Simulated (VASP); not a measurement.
Level of theory: PBE GGA, VASP's PBE PAW potentials (set 64) (plane waves; VASP 6.6.1).

VASP input:

### INCAR
```
# general
SYSTEM =HgS
PREC   =Accurate
ENCUT  =400
LREAL  =.FALSE.
LASPH  =.TRUE.
ADDGRID=.TRUE.

# electronic loop
EDIFF  =1E-6
NELM   =100
ALGO   =Normal
LMAXMIX=6

# smearing
ISMEAR =0
SIGMA  =0.05

# functional
GGA    =PE

# ions
ISIF   =2

# output
LWAVE  =.FALSE.
LCHARG =.FALSE.
```

KPOINTS:
```
Automatic mesh
0
Gamma
  7 7 7
0 0 0
```

**POSCAR**
```
HgS
1
    0.0000000000     2.9835000000     2.9835000000
    2.9835000000     0.0000000000     2.9835000000
    2.9835000000     2.9835000000     0.0000000000
Hg S
1 1
Direct
  0.0000000000   0.0000000000   0.0000000000
  0.2500000000   0.2500000000   0.2500000000
```

POTCAR, in this order: Hg S (PBE.64 set). Program: vasp_std.

Unless said otherwise, spin-orbit coupling is left out, though it shifts the bands of the heavy elements here.

Question: Estimate the energy per atom (σ→0), band gap (on the k-mesh).

Answer: 
- energy per atom (σ→0) = -2.275 eV/atom
- band gap (on the k-mesh) = none (metal, semimetal or under 0.01 eV)

**OSZICAR**
```
...
DAV:   6    -0.455874030765E+01    0.44134E+00   -0.94169E-01   770   0.149E+01    0.742E+00
DAV:   7    -0.455308338116E+01    0.56569E-02   -0.17824E-01   535   0.346E+00    0.351E+00
DAV:   8    -0.455127759895E+01    0.18058E-02   -0.19828E-02   575   0.206E+00    0.282E-01
DAV:   9    -0.455088589708E+01    0.39170E-03   -0.31948E-03   595   0.946E-01    0.959E-02
DAV:  10    -0.455091237448E+01   -0.26477E-04   -0.28343E-04   555   0.214E-01    0.728E-02
DAV:  11    -0.455091667067E+01   -0.42962E-05   -0.22640E-05   590   0.388E-02    0.778E-02
DAV:  12    -0.455091723999E+01   -0.56932E-06   -0.32976E-07   345   0.481E-03
   1 F= -.45509172E+01 E0= -.45508048E+01  d E =-.224873E-03
```

The compound is HgS in the zinc blende structure, metacinnabar; cinnabar is the stable form. The cell was not relaxed at this level. The run is one of a series of settings (ADDGRID = .TRUE. against the base run), some of them coarse on purpose.
